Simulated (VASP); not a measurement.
# Ga2AsN (R3m) in VASP: notebook, part 2 of 2

VASP 6.6.1. Earlier steps stand in the parts before.

**5. Relaxation of cell and atoms, PBEsol**

INCAR

```
SYSTEM = Ga2AsN
  PREC = Accurate
  ENCUT = 600
  EDIFF = 1E-7
  ISMEAR = 0
  SIGMA = 0.02
  LREAL = .FALSE.
  LASPH = .TRUE.
  NELM = 100
  ALGO = Normal
  ISIF = 3
  LWAVE = .FALSE.
  LCHARG = .FALSE.
  GGA = PS
  IBRION = 2
  NSW = 40
  EDIFFG = -0.005
```

KPOINTS

```
regular mesh
0
G
  3 3 3
  0 0 0
```

POSCAR

```
Ga2AsN
1.0
    0.0000000000     -2.5642958300     -2.5642958300
   -2.5642958300      0.0000000000     -2.5642958300
    2.5642958300      2.5642958300     -5.1285916600
Ga N As
2 1 1
Direct
    0.5000000000      0.5000000000      0.5000000000
    0.0000000000      0.0000000000      0.0000000000
    0.8750000000      0.8750000000      0.3750000000
    0.3750000000      0.3750000000      0.8750000000
```

The run is started by

```
$ cat potpaw_PBE.64/Ga_d/POTCAR potpaw_PBE.64/N/POTCAR potpaw_PBE.64/As/POTCAR > POTCAR
$ mpirun -np 1 vasp_std > vasp.out
```

Run time: 2.6 min. Hardware: 1 thread of Intel Xeon Platinum 8488C (Sapphire Rapids), shared host; peak memory 0.21 GiB.

The run converged. Its results:

```
Free energy                            : -20.3561 eV
Relaxed volume                         : 16.90 Å³/atom
Relaxed cell                           : a = 3.606 Å, b = 3.606 Å, c = 6.353 Å, α = 73.51°, β = 73.51°, γ = 60.00°
Space group after relaxing (to 0.05 Å) : R3m (No. 160)
Energy gained by relaxing              : 307.3 meV/atom
Ionic steps                            : 15
Pressure after relaxing                : 0.0 GPa
Largest force after relaxing           : 0.004 eV/Å
Band gap on the k mesh                 : none (metal or under the smearing width)
```

Forces in eV/Å, atoms in the order of the input:
```
Ga   0.001  0.001 -0.001
Ga   0.001  0.001 -0.001
N    0.000  0.000  0.000
As  -0.002 -0.002  0.002
```

Step by step:
```csv
step,energy change (eV),largest force (eV/Å),pressure (GPa),volume (Å³)
1,0.0000,4.3975,5.68,67.45
2,-0.9911,1.2385,-6.18,73.44
3,-0.9942,1.1609,-6.43,73.76
4,-1.1189,1.4231,2.70,67.17
5,-1.1518,0.6276,-0.69,69.07
6,-1.2118,0.4695,0.95,67.33
7,-1.2153,0.4601,1.45,66.84
8,-1.2268,0.1703,-0.46,67.76
9,-1.2282,0.1449,0.00,67.53
10,-1.2289,0.0497,0.10,67.53
11,-1.2289,0.0373,0.10,67.53
12,-1.2290,0.0077,-0.02,67.62
13,-1.2290,0.0056,-0.03,67.63
14,-1.2290,0.0045,0.05,67.60
15,-1.2290,0.0039,0.00,67.61
```

Final structure:
```
Ga N As
1.0
     0.00000   -2.55017   -2.55017
    -2.55017    0.00000   -2.55017
     2.61525    2.61525   -5.16542
Ga N As
2 1 1
Direct
  0.51490 0.51490 0.45529
  0.98229 0.98229 0.05312
  0.87505 0.87505 0.37486
  0.37776 0.37776 0.86673
```

Levels at points of the mesh, in eV from the Fermi level:
| k point | band 14 | band 15 | band 16 | band 17 | band 18 | band 19 | band 20 | band 21 | band 22 |
| --- | --- | --- | --- | --- | --- | --- | --- | --- | --- |
| (0.00, 0.00, 0.00) | -3.10 | -3.10 | -2.12 | -1.73 | 0.13 | 0.13 | 3.03 | 4.77 | 4.77 |

Caveat: the k mesh is coarse (spacing up to 0.68 Å⁻¹), so the values aren't converged; the PAW data sets were made with another functional, which shifts forces and pressure a little.

**6. Relaxation of cell and atoms, r2SCAN**

INCAR

```
SYSTEM = Ga2AsN
ALGO     = Normal         ! electronic algorithm
EDIFF    = 1E-6           ! SCF threshold, eV
EDIFFG   = -0.01          ! ionic threshold
ENCUT    = 600            ! plane-wave cutoff, eV
IBRION   = 2              ! ionic algorithm
ISIF     = 3              ! what is computed and relaxed
ISMEAR   = 0              ! smearing method
LASPH    = .TRUE.         ! aspherical terms in the spheres
LCHARG   = .FALSE.        ! write CHGCAR
LMIXTAU  = .TRUE.       
LREAL    = .FALSE.        ! projectors in reciprocal space
LWAVE    = .FALSE.        ! write WAVECAR
METAGGA  = R2SCAN         ! meta-GGA
NELM     = 80             ! most SCF steps
NSW      = 40             ! ionic steps
PREC     = Accurate       ! precision mode
SIGMA    = 0.02           ! smearing width, eV
```

KPOINTS

```
k-points
0
G
  8 8 8
  0 0 0
```

POSCAR is that of step 5.

Potentials or basis: VASP PAW PBE potentials, release 64 (Ga_d, N, As).

The run is started by

```
$ cat potpaw_PBE.64/Ga_d/POTCAR potpaw_PBE.64/N/POTCAR potpaw_PBE.64/As/POTCAR > POTCAR
$ mpirun -np 1 vasp_std > vasp.out
```

OUTCAR:

```text
SYSTEM = Ga2AsN
   EDIFF = 1E-6
   EDIFFG = -0.01
   ENCUT = 600
   IBRION = 2
   ISIF = 3
   ISMEAR = 0
   LASPH = .TRUE.
   LREAL = .FALSE.
   METAGGA = R2SCAN
   NELM = 80
   NSW = 40
   PREC = Accurate

 ion  position               nearest neighbor table
   1  0.500  0.500  0.500-   3 2.22   4 2.22   3 2.22   3 2.22
   2  0.000  0.000  0.000-   3 2.22   4 2.22   4 2.22   4 2.22
   3  0.875  0.875  0.375-   1 2.22   1 2.22   1 2.22   2 2.22
   4  0.375  0.375  0.875-   2 2.22   2 2.22   1 2.22   2 2.22

  LATTYP: Found a trigonal (rhomboedric) cell.
 ALAT       =     6.2812163330
 COS(alpha) =     0.8333333333

  Lattice vectors:

 A1 = (   2.5642958300,   5.1285916600,  -2.5642958300)
 A2 = (   5.1285916600,   2.5642958300,  -2.5642958300)
 A3 = (   2.5642958300,   2.5642958300,  -5.1285916600)
[... 380 lines left out ...]
  ---------------------------------------------------
  free energy    TOTEN  =       -47.39872120 eV

  energy without entropy =      -47.39862953  energy(sigma->0) =      -47.39867537

 E-fermi :   5.2988     XC(G=0): -11.2078

 val. band max:        5.2840594644   @ k =  -0.1250  -0.1250   0.1250
 cond. band min:       5.3953637001   @ k =  -0.1250   0.0000   0.1250
 fundamental gap:      0.1113042357
 Fermi energy:         5.2988262971

 k-point     1 :       0.0000    0.0000    0.0000
  band No.  band energies     occupation
      1     -11.9235      2.00000
      2     -10.8925      2.00000
      3     -10.8922      2.00000
      4     -10.8587      2.00000
      5     -10.8121      2.00000
      6     -10.8120      2.00000
[... 589 lines left out ...]
     21       9.0901      0.00000
     22      10.5633      0.00000

 [... further k-points ...]

------------------------ aborting loop because EDIFF is reached ----------------------------------------

  FORCE on cell =-STRESS in cart. coord.  units (eV):
  Direction    XX          YY          ZZ          XY          YZ          ZX
  --------------------------------------------------------------------------------------
  -------------------------------------------------------------------------------------
  Total       -0.0244039     -0.0244039     -0.0244039     -0.0096953      0.0096953      0.0096953
  in kB       -0.5828705     -0.5828705     -0.5828705     -0.2315665      0.2315665      0.2315665
  external PRESSURE =      -0.5828705 kB  Pullay stress =       0.0000000 kB
[... 19 lines left out ...]
  FREE ENERGIE OF THE ION-ELECTRON SYSTEM (eV)
  ---------------------------------------------------
  free  energy   TOTEN  =       -47.3987212000 eV

  energy  without entropy=      -47.3986295329  energy(sigma->0) =      -47.39867537

 reached required accuracy - stopping structural energy minimisation
```

OSZICAR:

```text
N       E                     dE             d eps       ncg     rms          rms(c)
DAV:   1     0.246027595005E+03    0.24603E+03   -0.20223E+04  2960   0.292E+03
DAV:   2    -0.156658102374E+02   -0.26169E+03   -0.25560E+03  3036   0.547E+02
DAV:   3    -0.516425598830E+02   -0.35977E+02   -0.35608E+02  3448   0.155E+02
[... 133 lines left out ...]
DAV:   2    -0.473987805732E+02    0.13681E-03   -0.85346E-04  3968   0.494E-01    0.480E-02
DAV:   3    -0.473987194626E+02    0.61111E-04   -0.10129E-04  4614   0.184E-01    0.152E-02
DAV:   4    -0.473987168557E+02    0.26069E-05   -0.37238E-05  3838   0.651E-02    0.296E-03
DAV:   5    -0.473987205336E+02   -0.36779E-05   -0.74148E-06  3020   0.292E-02    0.267E-03
DAV:   6    -0.473987212000E+02   -0.66634E-06   -0.13641E-06  2128   0.116E-02
  12 F= -.47398721E+02 E0= -.47398675E+02  d E =-.357360E-05
```

CONTCAR:

```text
Ga2AsN
   1.00000000000000
    -0.0000000000000000   -2.5430102748689536   -2.5430102748689536
    -2.5430102748689536   -0.0000000000000000   -2.5430102748689536
     2.6099742371235242    2.6099742371235242   -5.1529845119924769
  Ga              N               As
     2     1     1
Direct
     0.5127874786692090    0.5127874786692090    0.4616375639923730
     0.9844833944534620    0.9844833944534620    0.0465498166396137
     0.8757910714353986    0.8757910714353986    0.3726267856938041
     0.3769380554419303    0.3769380554419303    0.8691858336742093

  0.00000000E+00  0.00000000E+00  0.00000000E+00
  0.00000000E+00  0.00000000E+00  0.00000000E+00
  0.00000000E+00  0.00000000E+00  0.00000000E+00
  0.00000000E+00  0.00000000E+00  0.00000000E+00
```

Wall time 60 min (1 thread of AMD EPYC 7R13 (Zen 3), shared host); peak memory 0.29 GiB.

Results:

| Quantity | Value |
| --- | --- |
| Free energy | -47.3987 eV |
| Relaxed volume | 16.77 Å³/atom |
| Relaxed cell | a = 3.596 Å, b = 3.596 Å, c = 6.339 Å, α = 73.52°, β = 73.52°, γ = 60.00° |
| Space group after relaxing (to 0.05 Å) | R3m (No. 160) |
| Energy gained by relaxing | 274.1 meV/atom |
| Ionic steps | 12 |
| Pressure after relaxing | -0.1 GPa |
| Largest force after relaxing | 0.008 eV/Å |
| Band gap on the k mesh | none (metal or under the smearing width) |

Forces on the atoms (eV/Å):
```
Ga   0.003  0.003 -0.003
Ga   0.004  0.004 -0.004
N   -0.004 -0.004  0.004
As  -0.003 -0.003  0.003
```

Step by step:
```
step  energy change (eV)  largest force (eV/Å)  pressure (GPa)  volume (Å³)
   1              0.0000                4.4312            4.88        67.45
   2             -0.9084                1.1691           -6.32        72.58
   3             -0.9090                1.1090           -6.45        72.71
   4             -1.0148                1.2261            2.72        66.26
   5             -1.0556                0.4836           -0.87        68.30
   6             -1.0906                0.3294            0.40        66.98
   7             -1.0913                0.3072            0.62        66.79
   8             -1.0961                0.1012           -0.21        67.13
   9             -1.0963                0.0706           -0.04        67.07
  10             -1.0965                0.0116            0.02        67.04
  11             -1.0965                0.0173            0.05        67.03
  12             -1.0965                0.0076           -0.06        67.08
```

Final structure:
```yaml
crystal:
  lattice:
    - [0.00000, -2.54301, -2.54301]
    - [-2.54301, 0.00000, -2.54301]
    - [2.60997, 2.60997, -5.15298]
  atoms:
    - { symbol: Ga, position: [0.51279, 0.51279, 0.46164] }
    - { symbol: Ga, position: [0.98448, 0.98448, 0.04655] }
    - { symbol: N, position: [0.87579, 0.87579, 0.37263] }
    - { symbol: As, position: [0.37694, 0.37694, 0.86919] }
```

Caveat: the PAW data sets were made with another functional, which shifts forces and pressure a little.

**7. The runs side by side**

```csv
level,k mesh,mesh quality,gap on the mesh (eV),pressure (GPa),relaxed volume (Å³/atom),largest force (eV/Å)
PBE,8 × 8 × 8,not flagged,none,0.0,17.43,0.01
PBEsol,3 × 3 × 3,coarse,none,0.0,16.90,-
r2SCAN,8 × 8 × 8,not flagged,none,-0.1,16.77,0.01
```

Alike in all rows: task relaxation of cell and atoms; potentials or basis VASP PAW PBE potentials, release 64 (Ga_d, N, As); no spin polarisation; cell relaxed; cutoff (eV) 600; smearing gaussian 0.02 eV.

Caveats: some runs use coarse meshes; the PAW data sets were made with another functional, which shifts forces and pressure a little (some runs).

Absolute energies hang on the potentials; compare differences alone.
